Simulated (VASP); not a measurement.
The cell holds one Zr (hcp) (1 0 -1 0) slab, with vacuum along c, ions free to move until forces fall under 0.03 eV/Å, no reconstruction beyond this cell, dipole correction on.

```yaml
crystal:
  lattice:
    - [5.18172, 0.00000, 0.00000]
    - [0.00000, 3.22982, 0.00000]
    - [0.00000, 0.00000, 26.18762]
  atoms:
    - { symbol: Zr, position: [0.25000, 0.50000, 0.35926] }
    - { symbol: Zr, position: [0.75000, 0.00000, 0.32630] }
    - { symbol: Zr, position: [0.25000, 0.00000, 0.46520] }
    - { symbol: Zr, position: [0.75000, 0.50000, 0.42815] }
    - { symbol: Zr, position: [0.25000, 0.50000, 0.57185] }
    - { symbol: Zr, position: [0.75000, 0.00000, 0.53480] }
    - { symbol: Zr, position: [0.25000, 0.00000, 0.67370] }
    - { symbol: Zr, position: [0.75000, 0.50000, 0.64074] }
```

Computed with PBE GGA, VASP's PBE PAW potentials (set 64) (plane waves; VASP). Run with 400 eV cut-off, 6×9×1 Γ-centred mesh, first-order Methfessel-Paxton smearing of 0.10 eV, potentials Zr_sv.

Slab and bulk use different k-meshes, so the surface energy is good to a few per cent at best.

Task: Predict its surface energy, work function, band gap (on the k-mesh).

Result: 
```
Quantity                                                     Value
------------------------  ----------------------------------------
surface energy                                           1.66 J/m²
work function                                              3.77 eV
band gap (on the k-mesh)  none (metal, semimetal or under 0.01 eV)
```

The cell is a thin slab with vacuum, built from Zr (hcp): (100) face.
